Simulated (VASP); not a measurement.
Level of theory: PBE GGA with D3 dispersion (Becke-Johnson damping), VASP's PBE PAW potentials (set 64) (plane waves; VASP).

The input files of a VASP run:

### KPOINTS
```
Automatic mesh
0
Gamma
4 4 1
0 0 0
```

POSCAR:
```
Ge(100) with 4 NH2
28.24960
  0.2883534634   0.0000000000   0.0000000000
  0.0000000000   0.2883534634   0.0000000000
  0.0000000000   0.0000000000   1.0000000000
Ge H N
32 16 4
direct
  0.0000306778   0.0000969309   0.3016639424
  0.2499331220   0.9995976476   0.3512651698
  0.2482600018   0.2440692400   0.4037020910
  0.9980259790   0.2412710337   0.4542001382
  0.9958787273   0.9990393963   0.5088630098
  0.2457398371   0.9983603762   0.5605160316
  0.2465261560   0.2615225838   0.6063112238
  0.9973357111   0.3440638217   0.6511935300
  0.9995242489   0.4998877277   0.3058964848
  0.2491139107   0.4988865354   0.3551363315
  0.2477684488   0.7545595731   0.4035967888
  0.9975571929   0.7562508270   0.4542011646
  0.9980746917   0.4986253013   0.5007379827
  0.2479609728   0.4971671761   0.5500901665
  0.2468825848   0.7331739863   0.6062580495
  0.9964742745   0.6564299982   0.6515752030
  0.5000306778   0.0000969309   0.3016639424
  0.7499331220   0.9995976476   0.3512651698
  0.7482600018   0.2440692400   0.4037020910
  0.4980259790   0.2412710337   0.4542001382
  0.4958787273   0.9990393963   0.5088630098
  0.7457398371   0.9983603762   0.5605160316
  0.7465261560   0.2615225838   0.6063112238
  0.4973357111   0.3440638217   0.6511935300
  0.4995242489   0.4998877277   0.3058964848
  0.7491139107   0.4988865354   0.3551363315
  0.7477684488   0.7545595731   0.4035967888
  0.4975571929   0.7562508270   0.4542011646
  0.4980746917   0.4986253013   0.5007379827
  0.7479609728   0.4971671761   0.5500901665
  0.7468825848   0.7331739863   0.6062580495
  0.4964742745   0.6564299982   0.6515752030
  0.9992800587   0.1514665213   0.2684735883
  0.9994073498   0.8490857694   0.2683095935
  0.9998810034   0.6483124862   0.2716274070
  0.9997013529   0.3520073695   0.2714461068
  0.4992800587   0.1514665213   0.2684735883
  0.4994073498   0.8490857694   0.2683095935
  0.4998810034   0.6483124862   0.2716274070
  0.4997013529   0.3520073695   0.2714461068
  0.9000970852   0.3054740585   0.7317794457
  0.0278112733   0.1568879057   0.7194434984
  0.8933267288   0.7978323925   0.7220603410
  0.0153914409   0.6490314759   0.7377153775
  0.4000970852   0.3054740585   0.7317794457
  0.5278112733   0.1568879057   0.7194434984
  0.3933267288   0.7978323925   0.7220603410
  0.5153914409   0.6490314759   0.7377153775
  0.0115519992   0.2819729327   0.7161033754
  0.0045911708   0.7453579328   0.7146999584
  0.5115519992   0.2819729327   0.7161033754
  0.5045911708   0.7453579328   0.7146999584
```

### INCAR
```
SYSTEM = Ge(100) with 4 NH2
PREC = Normal; ENCUT = 450; LREAL = Auto
LASPH = .TRUE.; SYMPREC = 1E-4
EDIFF = 1E-6; NELM = 100; NELMIN = 4
ALGO = Normal; LMAXMIX = 4
ISMEAR = 0; SIGMA = 0.05
GGA = PE; IVDW = 12
LWAVE = .FALSE.; LCHARG = .FALSE.; LORBIT = 11
LVHAR = .TRUE.
DIPOL = 0.5 0.5 0.5
LDIPOL = .TRUE.; IDIPOL = 3
```

POTCAR, in this order: Ge H N (PBE.64 set). Program: vasp_std. Read from the step before: WAVECAR.

What VASP printed:

**OSZICAR**
```
       N       E                     dE             d eps       ncg     rms          rms(c)
DAV:   1    -0.230168310770E+03   -0.23017E+03   -0.43545E-05  2422   0.212E-02    0.623E-03
DAV:   2    -0.230168308063E+03    0.27069E-05   -0.13701E-05  2520   0.127E-02    0.427E-03
DAV:   3    -0.230168307064E+03    0.99817E-06   -0.40202E-06  2376   0.663E-03    0.184E-03
DAV:   4    -0.230168307046E+03    0.18734E-07   -0.16687E-06  1664   0.360E-03
   1 F= -.23852472E+03 E0= -.23852472E+03  d E =-.377340E-16
```

### OUTCAR
```
------------------------ aborting loop because EDIFF is reached ----------------------------------------
 Edisp (eV)   -8.35641
  FORCE on cell =-STRESS in cart. coord.  units (eV):
  Direction    XX          YY          ZZ          XY          YZ          ZX
  --------------------------------------------------------------------------------------
  Total      -5.37810    -1.55958    -3.01315    -0.41176    -0.31798     0.88037
  in kB      -4.59677    -1.33301    -2.57540    -0.35194    -0.27179     0.75247
  external pressure =       -2.84 kB  Pullay stress =        0.00 kB
  volume of cell :     1874.51
      direct lattice vectors                 reciprocal lattice vectors
     8.145870000  0.000000000  0.000000000     0.122761596  0.000000000  0.000000000
     0.000000000  8.145870000  0.000000000     0.000000000  0.122761596  0.000000000
     0.000000000  0.000000000 28.249600000     0.000000000  0.000000000  0.035398731
 POSITION                                       TOTAL-FORCE (eV/Angst)
 -----------------------------------------------------------------------------------
      0.00025      0.00079      8.52189        -0.003803     -0.007723     -0.046888
      2.03592      8.14259      9.92310        -0.018689     -0.013034     -0.022730
      2.02229      1.98816     11.40442         0.019634     -0.059641      0.018979
      8.12979      1.96536     12.83097         0.007186      0.029028      0.026368
      8.11230      8.13805     14.37518         0.031455     -0.029278     -0.085502
      2.00176      8.13251     15.83435        -0.015039     -0.064543      0.005687
      2.00817      2.13033     17.12805         0.015725      0.009615      0.013399
      8.12417      2.80270     18.39596         0.031668     -0.022855     -0.034430
      8.14199      4.07202      8.64145        -0.020621     -0.012099     -0.081739
      2.02925      4.06386     10.03246         0.020885      0.035434      0.078309
      2.01829      6.14654     11.40145         0.002264      0.044689      0.017694
      8.12597      6.16032     12.83100        -0.009287     -0.016275      0.005835
      8.13019      4.06174     14.14565        -0.008322      0.020511      0.009244
      2.01986      4.04986     15.53983        -0.009033      0.014770      0.007389
      2.01107      5.97234     17.12655        -0.053773      0.100257     -0.072149
      8.11715      5.34719     18.40674         0.033770      0.089521      0.111917
      4.07318      0.00079      8.52189        -0.003803     -0.007723     -0.046888
      6.10886      8.14259      9.92310        -0.018689     -0.013034     -0.022730
      6.09523      1.98816     11.40442         0.019634     -0.059641      0.018979
      4.05685      1.96536     12.83097         0.007186      0.029028      0.026368
      4.03936      8.13805     14.37518         0.031455     -0.029278     -0.085502
      6.07470      8.13251     15.83435        -0.015039     -0.064543      0.005687
      6.08111      2.13033     17.12805         0.015725      0.009615      0.013399
      4.05123      2.80270     18.39596         0.031668     -0.022855     -0.034430
      4.06906      4.07202      8.64145        -0.020621     -0.012099     -0.081739
      6.10218      4.06386     10.03246         0.020885      0.035434      0.078309
      6.09122      6.14654     11.40145         0.002264      0.044689      0.017694
      4.05304      6.16032     12.83100        -0.009287     -0.016275      0.005835
      4.05725      4.06174     14.14565        -0.008322      0.020511      0.009244
      6.09279      4.04986     15.53983        -0.009033      0.014770      0.007389
      6.08401      5.97234     17.12655        -0.053773      0.100257     -0.072149
      4.04421      5.34719     18.40674         0.033770      0.089521      0.111917
      8.14001      1.23383      7.58427        -0.000686      0.018233     -0.011699
      8.14104      6.91654      7.57964        -0.000043     -0.013595     -0.011050
      8.14490      5.28107      7.67337        -0.006325      0.088171      0.061047
      8.14344      2.86741      7.66824        -0.007000     -0.086910      0.047600
      4.06707      1.23383      7.58427        -0.000686      0.018233     -0.011699
      4.06811      6.91654      7.57964        -0.000043     -0.013595     -0.011050
      4.07197      5.28107      7.67337        -0.006325      0.088171      0.061047
      4.07050      2.86741      7.66824        -0.007000     -0.086910      0.047600
      7.33207      2.48835     20.67248         0.059837      0.028416     -0.000908
      0.22655      1.27799     20.32399         0.059381      0.244498     -0.082845
      7.27692      6.49904     20.39792        -0.105534      0.023735     -0.001257
      0.12538      5.28693     20.84016         0.099536     -0.070810      0.106369
      3.25914      2.48835     20.67248         0.059837      0.028416     -0.000908
      4.29948      1.27799     20.32399         0.059381      0.244498     -0.082845
      3.20399      6.49904     20.39792        -0.105534      0.023735     -0.001257
      4.19831      5.28693     20.84016         0.099536     -0.070810      0.106369
      0.09410      2.29691     20.22963        -0.107421     -0.295561      0.168779
      0.03740      6.07159     20.18999        -0.015765     -0.054553     -0.227418
      4.16704      2.29691     20.22963        -0.107421     -0.295561      0.168779
      4.11033      6.07159     20.18999        -0.015765     -0.054553     -0.227418
 -----------------------------------------------------------------------------------
    total drift:                               -0.002672     -0.003302     -0.457997
  FREE ENERGIE OF THE ION-ELECTRON SYSTEM (eV)
  ---------------------------------------------------
  free  energy   TOTEN  =      -238.5247155178 eV

  energy  without entropy=     -238.5247155178  energy(sigma->0) =     -238.52471552

 total charge

# of ion       s       p       d       tot
------------------------------------------
    1        1.102   1.368   0.082   2.552
    2        1.121   1.246   0.054   2.421
    3        1.128   1.222   0.056   2.406
    4        1.131   1.217   0.056   2.404
    5        1.135   1.194   0.053   2.382
    6        1.135   1.181   0.054   2.370
    7        1.135   1.224   0.053   2.411
    8        1.110   1.211   0.103   2.424
    9        1.102   1.375   0.082   2.559
   10        1.122   1.242   0.054   2.418
   11        1.129   1.219   0.056   2.403
   12        1.132   1.215   0.055   2.402
   13        1.130   1.236   0.059   2.424
   14        1.130   1.237   0.057   2.424
   15        1.134   1.224   0.053   2.410
   16        1.109   1.207   0.098   2.414
   17        1.102   1.368   0.082   2.552
   18        1.121   1.246   0.054   2.421
   19        1.128   1.222   0.056   2.406
   20        1.131   1.217   0.056   2.404
   21        1.135   1.194   0.053   2.382
   22        1.135   1.181   0.054   2.370
   23        1.135   1.224   0.053   2.411
   24        1.110   1.211   0.103   2.424
   25        1.102   1.375   0.082   2.559
   26        1.122   1.242   0.054   2.418
   27        1.129   1.219   0.056   2.403
   28        1.132   1.215   0.055   2.402
   29        1.130   1.236   0.059   2.424
   30        1.130   1.237   0.057   2.424
   31        1.134   1.224   0.053   2.410
...
```
(Selected blocks of OUTCAR.)

**OUTCAR**
```
 val. band max:       -1.2022592567   @ k =   0.0000   0.2500   0.0000

 cond. band min:      -0.4192843089   @ k =   0.0000   0.0000   0.0000


 Fermi energy:        -0.9183869077

 k-point     1 :       0.0000    0.0000    0.0000
  band No.  band energies     occupation
      1     -17.6953      2.00000
      2     -17.6338      2.00000
      3     -17.5907      2.00000
      4     -17.5369      2.00000
      5     -13.0380      2.00000
      6     -12.5590      2.00000
      7     -11.7574      2.00000
      8     -11.4246      2.00000
      9     -11.3522      2.00000
     10     -11.3244      2.00000
     11     -11.3231      2.00000
     12     -11.3066      2.00000
     13     -11.2584      2.00000
     14     -10.8725      2.00000
     15     -10.6220      2.00000
     16     -10.5853      2.00000
     17     -10.4354      2.00000
     18      -9.7729      2.00000
     19      -9.4766      2.00000
     20      -9.4604      2.00000
     21      -9.4567      2.00000
     22      -9.4478      2.00000
     23      -9.4199      2.00000
     24      -9.3659      2.00000
     25      -9.2995      2.00000
     26      -8.8723      2.00000
     27      -8.4465      2.00000
     28      -8.4437      2.00000
     29      -8.3549      2.00000
     30      -8.1103      2.00000
     31      -8.0451      2.00000
     32      -7.8912      2.00000
     33      -7.8758      2.00000
     34      -7.7669      2.00000
     35      -7.7399      2.00000
     36      -7.5552      2.00000
     37      -7.4514      2.00000
     38      -7.4161      2.00000
     39      -6.4508      2.00000
     40      -6.2978      2.00000
     41      -6.1211      2.00000
     42      -5.9648      2.00000
     43      -5.4252      2.00000
     44      -5.2407      2.00000
     45      -5.1773      2.00000
     46      -4.6370      2.00000
     47      -4.3295      2.00000
     48      -4.3065      2.00000
     49      -4.2559      2.00000
     50      -4.1078      2.00000
     51      -4.0737      2.00000
...
```

This is a single-point run at fixed atoms and cell. The geometry is not fully relaxed: forces of up to 0.36 eV/Å remain.

The cell is a thin slab with vacuum, built from Ge (diamond).
